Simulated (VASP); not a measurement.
VASP runs on VIr (space group P4/mmm) share one base input (PBEsol GGA, plane waves, VASP's PBE PAW potentials (set 64)) and change the settings named in each case.

KPOINTS:
```
K-points
0
G
10 10 7
0 0 0
```

### INCAR
```
ALGO  =  Normal
EDIFF  =  1E-6
ENCUT  =  300
GGA  =  PS
ISIF  =  2
ISMEAR  =  0
LASPH  =  T
LCHARG  =  F
LMAXMIX  =  6
LREAL  =  F
LWAVE  =  F
NELM  =  100
PREC  =  Accurate
SIGMA  =  0.136
SYSTEM  =  VIr
```

POSCAR:
```
VIr
7.265460
  0.3780903067   0.0000000000   0.0000000000
  0.0000000000   0.3780903067   0.0000000000
  0.0000000000   0.0000000000   0.5000000000
V Ir
1 1
direct
  0.5000000000   0.5000000000   0.5000000000
  0.0000000000   0.0000000000   0.0000000000
```

POTCAR, in this order: V_sv Ir (PBE.64 set). Program: vasp_std.

```csv
change,E(σ→0) (eV/atom),pressure (GPa),−TS (eV)
base run,-10.2367,-5.87,-0.0196
"GGA removed, POTCAR V_sv Ir (LDA.64 set)",-10.6266,-11.01,-0.0194
"GGA_COMPAT = .FALSE., LNONCOLLINEAR = .TRUE., LSORBIT = .TRUE., MAGMOM = 0.0 0.0 0.0 0.0 0.0 0.0, program vasp_ncl",-10.4310,(withheld),(withheld)
KPOINTS 2×2×2 Γ-centred mesh,-9.5718,-2.93,-0.0211
```

**Question.** Some entries are withheld; supply them.

**Answer.** 
- GGA_COMPAT = .FALSE., LNONCOLLINEAR = .TRUE., LSORBIT = .TRUE., MAGMOM = 0.0 0.0 0.0 0.0 0.0 0.0, program vasp_ncl, pressure (GPa): -5.68
- GGA_COMPAT = .FALSE., LNONCOLLINEAR = .TRUE., LSORBIT = .TRUE., MAGMOM = 0.0 0.0 0.0 0.0 0.0 0.0, program vasp_ncl, −TS (eV): -0.0216

Energies of different potentials or functionals have different zeros.  Unless said otherwise, spin-orbit coupling is left out, though it shifts the bands of the heavy elements here. At 300 eV the pressure can carry a Pulay error.

Left out are runs that ran out of time, are held back, or changed the cell or the kind of run, fixed moments of cells without a moment, rows past the twelfth, gaps on odd meshes, pressures of charged cells and columns that move by less than the noise.

The structure comes from a computed database's VIr entry (P4/mmm); how it stands against other phases isn't given here. The cell was not relaxed at this level.
